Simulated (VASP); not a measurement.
Calculation: PBEsol GGA, VASP's PBE PAW potentials (set 64) (plane waves; VASP 6.6.1).

The input files of a VASP run:

File POSCAR:
```
SrAlSi
1.0
  4.2469665492   0.0000000000   0.0000000000
 -2.1234832746   3.6779804811   0.0000000000
  0.0000000000   0.0000000000   4.6230907728
Sr Al Si
1 1 1
direct
  0.0000000000   1.0000000000   0.0000000000
  0.6666670000   0.3333330000   0.5000000000
  0.3333330000   0.6666670000   0.5000000000
```

### INCAR
```
! general
SYSTEM  = SrAlSi
PREC    = Accurate
ENCUT   = 400
LREAL   = .FALSE.
LASPH   = .TRUE.

! electronic loop
EDIFF   = 1E-6
NELM    = 100
ALGO    = Normal
LMAXMIX = 4

! smearing
ISMEAR  = 1
SIGMA   = 0.1

! functional
GGA     = PS

! ions
IBRION  = 2
NSW     = 60
ISIF    = 3
EDIFFG  = -0.02

! output
LWAVE   = .FALSE.
LCHARG  = .FALSE.
```

### KPOINTS
```
K-points
0
Gamma
  8 8 6
0 0 0
```

POTCAR, in this order: Sr_sv Al Si (PBE.64 set). Program: vasp_std.

The run wrote:

### OSZICAR
```
       N       E                     dE             d eps       ncg     rms          rms(c)
DAV:   1     0.464599679268E+02    0.46460E+02   -0.61862E+03   960   0.973E+02
DAV:   2    -0.101803634864E+02   -0.56640E+02   -0.53920E+02  1120   0.183E+02
DAV:   3    -0.130303565877E+02   -0.28500E+01   -0.27962E+01  1536   0.355E+01
DAV:   4    -0.131117217681E+02   -0.81365E-01   -0.81330E-01  1260   0.588E+00
DAV:   5    -0.131144643969E+02   -0.27426E-02   -0.27425E-02  1460   0.916E-01    0.182E+01
DAV:   6    -0.129598154112E+02    0.15465E+00   -0.22545E-01  1168   0.269E+00    0.109E+01
DAV:   7    -0.129240168962E+02    0.35799E-01   -0.20933E-01  1300   0.298E+00    0.788E-01
DAV:   8    -0.129202490400E+02    0.37679E-02   -0.34747E-02  1128   0.982E-01    0.303E-01
DAV:   9    -0.129203510670E+02   -0.10203E-03   -0.18807E-03  1260   0.296E-01    0.109E-01
DAV:  10    -0.129203620764E+02   -0.11009E-04   -0.13023E-04  1264   0.713E-02    0.317E-02
DAV:  11    -0.129203596529E+02    0.24235E-05   -0.12963E-05  1168   0.216E-02    0.141E-02
DAV:  12    -0.129203604483E+02   -0.79540E-06   -0.25183E-06  1156   0.933E-03
   1 F= -.12920360E+02 E0= -.12920116E+02  d E =-.129204E+02
       N       E                     dE             d eps       ncg     rms          rms(c)
DAV:   1    -0.129222675758E+02   -0.19079E-02   -0.75225E-02  1088   0.207E+00    0.208E-01
DAV:   2    -0.129216340592E+02    0.63352E-03   -0.10472E-03  1168   0.236E-01    0.103E-01
DAV:   3    -0.129213317230E+02    0.30234E-03   -0.59503E-04  1212   0.186E-01    0.255E-02
DAV:   4    -0.129213309097E+02    0.81337E-06   -0.27539E-05  1436   0.349E-02    0.158E-02
DAV:   5    -0.129213302713E+02    0.63838E-06   -0.13063E-06   836   0.967E-03
   2 F= -.12921330E+02 E0= -.12921196E+02  d E =-.969823E-03
       N       E                     dE             d eps       ncg     rms          rms(c)
DAV:   1    -0.129220711171E+02   -0.74021E-03   -0.40527E-02  1100   0.152E+00    0.152E-01
DAV:   2    -0.129217300164E+02    0.34110E-03   -0.56290E-04  1168   0.174E-01    0.753E-02
DAV:   3    -0.129215681867E+02    0.16183E-03   -0.32206E-04  1212   0.136E-01    0.187E-02
DAV:   4    -0.129215675132E+02    0.67351E-06   -0.14497E-05  1396   0.257E-02    0.115E-02
DAV:   5    -0.129215670222E+02    0.49100E-06   -0.75323E-07   772   0.734E-03
   3 F= -.12921567E+02 E0= -.12921501E+02  d E =-.120657E-02
       N       E                     dE             d eps       ncg     rms          rms(c)
DAV:   1    -0.129225337225E+02   -0.96621E-03   -0.25328E-02  1088   0.127E+00    0.251E-01
DAV:   2    -0.129219051070E+02    0.62862E-03   -0.20684E-03  1148   0.395E-01    0.126E-01
DAV:   3    -0.129216475625E+02    0.25754E-03   -0.48042E-04  1648   0.149E-01    0.108E-01
DAV:   4    -0.129216404730E+02    0.70895E-05   -0.81256E-05  1524   0.533E-02    0.505E-02
DAV:   5    -0.129216411505E+02   -0.67754E-06   -0.81326E-05  1576   0.510E-02    0.715E-03
DAV:   6    -0.129216408819E+02    0.26860E-06   -0.16586E-06   964   0.107E-02
   4 F= -.12921641E+02 E0= -.12921578E+02  d E =-.738597E-04
```

### OUTCAR
```
------------------------ aborting loop because EDIFF is reached ----------------------------------------
  FORCE on cell =-STRESS in cart. coord.  units (eV):
  Direction    XX          YY          ZZ          XY          YZ          ZX
  --------------------------------------------------------------------------------------
  Total       -0.0369811     -0.0369811     -0.0175233      0.0000000     -0.0000000      0.0000000
  in kB       -0.8160371     -0.8160369     -0.3866752      0.0000000     -0.0000000      0.0000000
  external PRESSURE =      -0.6729164 kB  Pullay stress =       0.0000000 kB
  volume of cell :       72.61
      direct lattice vectors                 reciprocal lattice vectors
     4.239863419  0.000000000  0.000000000     0.235856654  0.136171919  0.000000000
    -2.119931710  3.671828993  0.000000000     0.000000000  0.272343838  0.000000000
     0.000000000 -0.000000000  4.663867360     0.000000000 -0.000000000  0.214414331
  FREE ENERGIE OF THE ION-ELECTRON SYSTEM (eV)
  ---------------------------------------------------
  free  energy   TOTEN  =       -12.9216408819 eV

  energy  without entropy=      -12.9214525018  energy(sigma->0) =      -12.92157809

 reached required accuracy - stopping structural energy minimisation
```
(Selected blocks of OUTCAR.)

File CONTCAR:
```
SrAlSi
   1.00000000000000
     4.2398634194639033    0.0000000000000000    0.0000000000000000
    -2.1199317097319517    3.6718289925159713    0.0000000000000000
     0.0000000000000000   -0.0000000000000000    4.6638673603253844
  Sr              Al              Si
     1     1     1
Direct
     0.0000000000000000    1.0000000000000000    1.0000000000000000
     0.6666669999999968    0.3333330000000032    0.5000000000000000
     0.3333330000000032    0.6666669999999968    0.5000000000000000
```

The structure comes from a computed database's SrAlSi entry (P-6m2); how it stands against other phases isn't given here. This run relaxes it. Symmetry was kept, so distortions that lower it aren't found. The start is the result of an earlier pass. The electron count is odd and the run is not spin-polarised, which forces a metal.
